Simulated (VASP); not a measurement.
Method: PBE GGA, VASP's PBE PAW potentials (set 64) (plane waves; VASP).

VASP ran on this input.

File KPOINTS:
```
Automatic mesh
0
Gamma
8 8 4
0 0 0
```

**INCAR**
```
SYSTEM  =  SnS2
PREC  =  Accurate; ENCUT  =  400; LREAL  =  .FALSE.
LASPH  =  .TRUE.
EDIFF  =  1E-6; NELM  =  100; ALGO  =  Normal
LMAXMIX  =  4
ISMEAR  =  0; SIGMA  =  0.05
GGA  =  PE
IBRION  =  2; NSW  =  60; ISIF  =  3
EDIFFG  =  -0.01
LWAVE  =  .FALSE.; LCHARG  =  .FALSE.
```

POSCAR:
```
SnS2
1
    1.8505360841    -3.2052228061    -0.0000000000
    1.8505360841     3.2052228061     0.0000000000
    0.0000000000     0.0000000000     6.5640298846
Sn S
1 2
Direct
  0.0000000000   0.0000000000   0.0000000000
  0.3333330000   0.6666670000   0.2250544456
  0.6666670000   0.3333330000   0.7749455544
```

POTCAR, in this order: Sn_d S (PBE.64 set). Program: vasp_std.

Output of the run:

### OSZICAR
```
...
       N       E                     dE             d eps       ncg     rms          rms(c)
DAV:   1    -0.132203046275E+02   -0.87129E-05   -0.19670E-04  1505   0.218E-01    0.162E-02
DAV:   2    -0.132202996676E+02    0.49599E-05   -0.13983E-05  1481   0.611E-02    0.780E-03
DAV:   3    -0.132202980489E+02    0.16187E-05   -0.57242E-06  1439   0.370E-02    0.180E-03
DAV:   4    -0.132202977190E+02    0.32989E-06   -0.26880E-07   617   0.561E-03
   4 F= -.13220298E+02 E0= -.13220298E+02  d E =-.507128E-04
       N       E                     dE             d eps       ncg     rms          rms(c)
DAV:   1    -0.132205701578E+02   -0.27211E-03   -0.13016E-02  1204   0.956E-01    0.922E-02
DAV:   2    -0.132204516474E+02    0.11851E-03   -0.81681E-04  1272   0.327E-01    0.476E-02
DAV:   3    -0.132203917303E+02    0.59917E-04   -0.10277E-04  1405   0.135E-01    0.259E-02
DAV:   4    -0.132203783910E+02    0.13339E-04   -0.32538E-05  1707   0.678E-02    0.871E-03
DAV:   5    -0.132203777761E+02    0.61489E-06   -0.42117E-06  1161   0.182E-02
   5 F= -.13220378E+02 E0= -.13220378E+02  d E =-.800571E-04
       N       E                     dE             d eps       ncg     rms          rms(c)
DAV:   1    -0.132222846059E+02   -0.19062E-02   -0.11704E-01  1203   0.288E+00    0.277E-01
DAV:   2    -0.132212150485E+02    0.10696E-02   -0.73569E-03  1259   0.957E-01    0.143E-01
DAV:   3    -0.132206789975E+02    0.53605E-03   -0.89027E-04  1405   0.391E-01    0.783E-02
DAV:   4    -0.132205632607E+02    0.11574E-03   -0.30396E-04  1712   0.205E-01    0.252E-02
DAV:   5    -0.132205608368E+02    0.24239E-05   -0.36060E-05  1564   0.521E-02    0.155E-02
DAV:   6    -0.132205598403E+02    0.99645E-06   -0.37275E-06  1333   0.176E-02
   6 F= -.13220560E+02 E0= -.13220560E+02  d E =-.262121E-03
       N       E                     dE             d eps       ncg     rms          rms(c)
DAV:   1    -0.132275054118E+02   -0.69446E-02   -0.46594E-01  1201   0.576E+00    0.555E-01
DAV:   2    -0.132232738037E+02    0.42316E-02   -0.29374E-02  1259   0.184E+00    0.284E-01
DAV:   3    -0.132211479550E+02    0.21258E-02   -0.33733E-03  1402   0.744E-01    0.157E-01
DAV:   4    -0.132206735698E+02    0.47439E-03   -0.12502E-03  1720   0.410E-01    0.484E-02
DAV:   5    -0.132206674331E+02    0.61368E-05   -0.14464E-04  1529   0.106E-01    0.279E-02
DAV:   6    -0.132206663035E+02    0.11295E-05   -0.14322E-05  1410   0.326E-02    0.632E-03
DAV:   7    -0.132206670460E+02   -0.74251E-06   -0.35140E-06  1472   0.284E-02
   7 F= -.13220667E+02 E0= -.13220667E+02  d E =-.369327E-03
       N       E                     dE             d eps       ncg     rms          rms(c)
DAV:   1    -0.132207647083E+02   -0.98405E-04   -0.34776E-03  1431   0.647E-01    0.484E-02
DAV:   2    -0.132207200406E+02    0.44668E-04   -0.20572E-04  1477   0.194E-01    0.252E-02
DAV:   3    -0.132207036918E+02    0.16349E-04   -0.32640E-05  1441   0.811E-02    0.118E-02
DAV:   4    -0.132207004955E+02    0.31963E-05   -0.62609E-06  1655   0.290E-02    0.437E-03
DAV:   5    -0.132206997324E+02    0.76303E-06   -0.38453E-07   630   0.696E-03
   8 F= -.13220700E+02 E0= -.13220700E+02  d E =-.326864E-04
       N       E                     dE             d eps       ncg     rms          rms(c)
DAV:   1    -0.132213736403E+02   -0.67314E-03   -0.31843E-02  1430   0.195E+00    0.148E-01
DAV:   2    -0.132209665880E+02    0.40705E-03   -0.18589E-03  1462   0.576E-01    0.756E-02
DAV:   3    -0.132208192169E+02    0.14737E-03   -0.28791E-04  1412   0.239E-01    0.355E-02
DAV:   4    -0.132207947106E+02    0.24506E-04   -0.58453E-05  1695   0.897E-02    0.132E-02
DAV:   5    -0.132207914568E+02    0.32538E-05   -0.51656E-06  1357   0.215E-02    0.435E-03
DAV:   6    -0.132207908042E+02    0.65265E-06   -0.45755E-07   674   0.667E-03
   9 F= -.13220791E+02 E0= -.13220791E+02  d E =-.123758E-03
       N       E                     dE             d eps       ncg     rms          rms(c)
DAV:   1    -0.132232680923E+02   -0.24766E-02   -0.12711E-01  1429   0.391E+00    0.297E-01
DAV:   2    -0.132216427886E+02    0.16253E-02   -0.74179E-03  1462   0.115E+00    0.151E-01
DAV:   3    -0.132210573202E+02    0.58547E-03   -0.11314E-03  1418   0.472E-01    0.716E-02
DAV:   4    -0.132209619763E+02    0.95344E-04   -0.23685E-04  1688   0.182E-01    0.258E-02
DAV:   5    -0.132209527488E+02    0.92275E-05   -0.21853E-05  1713   0.440E-02    0.825E-03
DAV:   6    -0.132209516650E+02    0.10838E-05   -0.16311E-06   978   0.122E-02    0.207E-03
DAV:   7    -0.132209515899E+02    0.75036E-07   -0.38862E-07   689   0.711E-03
  10 F= -.13220952E+02 E0= -.13220952E+02  d E =-.284544E-03
       N       E                     dE             d eps       ncg     rms          rms(c)
DAV:   1    -0.132303463506E+02   -0.93947E-02   -0.50620E-01  1429   0.782E+00    0.596E-01
DAV:   2    -0.132239300808E+02    0.64163E-02   -0.29436E-02  1477   0.227E+00    0.303E-01
DAV:   3    -0.132216173258E+02    0.23128E-02   -0.43368E-03  1419   0.914E-01    0.145E-01
DAV:   4    -0.132212212975E+02    0.39603E-03   -0.98053E-04  1677   0.375E-01    0.501E-02
DAV:   5    -0.132211921443E+02    0.29153E-04   -0.94824E-05  1714   0.914E-02    0.149E-02
DAV:   6    -0.132211909491E+02    0.11952E-05   -0.67318E-06  1433   0.236E-02    0.425E-03
DAV:   7    -0.132211911906E+02   -0.24144E-06   -0.11478E-06   960   0.124E-02
  11 F= -.13221191E+02 E0= -.13221191E+02  d E =-.524145E-03
       N       E                     dE             d eps       ncg     rms          rms(c)
DAV:   1    -0.132570920253E+02   -0.35901E-01   -0.20074E+00  1420   0.157E+01    0.120E+00
DAV:   2    -0.132322934531E+02    0.24799E-01   -0.11694E-01  1558   0.444E+00    0.607E-01
DAV:   3    -0.132232354595E+02    0.90580E-02   -0.15446E-02  1422   0.169E+00    0.305E-01
DAV:   4    -0.132214416134E+02    0.17938E-02   -0.43157E-03  1667   0.813E-01    0.966E-02
DAV:   5    -0.132213523055E+02    0.89308E-04   -0.40802E-04  1704   0.186E-01    0.277E-02
DAV:   6    -0.132213510228E+02    0.12827E-05   -0.25566E-05  1406   0.432E-02    0.854E-03
DAV:   7    -0.132213536056E+02   -0.25829E-05   -0.60030E-06  1274   0.298E-02    0.409E-03
DAV:   8    -0.132213547782E+02   -0.11726E-05   -0.15962E-06  1058   0.108E-02    0.193E-03
DAV:   9    -0.132213549762E+02   -0.19795E-06   -0.15798E-07   724   0.380E-03
  12 F= -.13221355E+02 E0= -.13221355E+02  d E =-.687930E-03
       N       E                     dE             d eps       ncg     rms          rms(c)
DAV:   1    -0.132220646115E+02   -0.70983E-03   -0.21976E-01  1192   0.345E+00    0.301E-01
DAV:   2    -0.132219701772E+02    0.94434E-04   -0.12571E-02  1250   0.103E+00    0.133E-01
DAV:   3    -0.132216504364E+02    0.31974E-03   -0.61993E-04  1560   0.309E-01    0.750E-02
DAV:   4    -0.132215087841E+02    0.14165E-03   -0.48982E-04  1562   0.268E-01    0.266E-02
DAV:   5    -0.132215095566E+02   -0.77255E-06   -0.76316E-05  1373   0.760E-02    0.178E-02
DAV:   6    -0.132215075062E+02    0.20504E-05   -0.47528E-06  1599   0.243E-02    0.109E-02
DAV:   7    -0.132215071322E+02    0.37404E-06   -0.87519E-07   843   0.838E-03
  13 F= -.13221507E+02 E0= -.13221507E+02  d E =-.152156E-03
       N       E                     dE             d eps       ncg     rms          rms(c)
DAV:   1    -0.132215349508E+02   -0.27445E-04   -0.75765E-03  1192   0.636E-01    0.530E-02
DAV:   2    -0.132215297189E+02    0.52319E-05   -0.43207E-04  1248   0.194E-01    0.248E-02
DAV:   3    -0.132215185291E+02    0.11190E-04   -0.21633E-05  1567   0.582E-02    0.140E-02
DAV:   4    -0.132215143948E+02    0.41342E-05   -0.15729E-05  1548   0.487E-02    0.499E-03
DAV:   5    -0.132215149055E+02   -0.51064E-06   -0.25571E-06  1148   0.139E-02
  14 F= -.13221515E+02 E0= -.13221515E+02  d E =-.159929E-03
```

**OUTCAR**
```
------------------------ aborting loop because EDIFF is reached ----------------------------------------
  FORCE on cell =-STRESS in cart. coord.  units (eV):
  Direction    XX          YY          ZZ          XY          YZ          ZX
  --------------------------------------------------------------------------------------
  Total        0.0269235      0.0269235     -0.0200080      0.0000000      0.0000000     -0.0000000
  in kB        0.5351653      0.5351654     -0.3977040      0.0000000      0.0000000     -0.0000000
  external PRESSURE =       0.2242089 kB  Pullay stress =       0.0000000 kB
  volume of cell :       80.60
      direct lattice vectors                 reciprocal lattice vectors
     1.849329456 -3.203132864  0.000000000     0.270368267 -0.156097178 -0.000000000
     1.849329456  3.203132864 -0.000000000     0.270368267  0.156097178  0.000000000
     0.000000000 -0.000000000  6.803544404     0.000000000  0.000000000  0.146982211
  FREE ENERGIE OF THE ION-ELECTRON SYSTEM (eV)
  ---------------------------------------------------
  free  energy   TOTEN  =       -13.2215149055 eV

  energy  without entropy=      -13.2215149055  energy(sigma->0) =      -13.22151491

 reached required accuracy - stopping structural energy minimisation
```
(Selected blocks of OUTCAR.)

File CONTCAR:
```
SnS2
   1.00000000000000
     1.8493294558417179   -3.2031328640616890    0.0000000000000002
     1.8493294558417179    3.2031328640616890   -0.0000000000000002
     0.0000000000000001   -0.0000000000000004    6.8035444043398678
  Sn              S
     1     2
Direct
     0.0000000000000000    0.0000000000000000    0.0000000000000000
     0.3333330000000032    0.6666669999999968    0.2173799525745524
     0.6666669999999968    0.3333330000000032    0.7826200474254477
```

Energy and stress use the plane-wave basis of the starting cell. Without a dispersion term in the relaxation, distances and binding between the weakly bound layers, chains or molecules are unreliable, and so is what depends on them.

The compound is SnS2 in the 1T layered structure. This run relaxes it. Symmetry was kept, so distortions that lower it aren't found. The start is the result of an earlier pass.
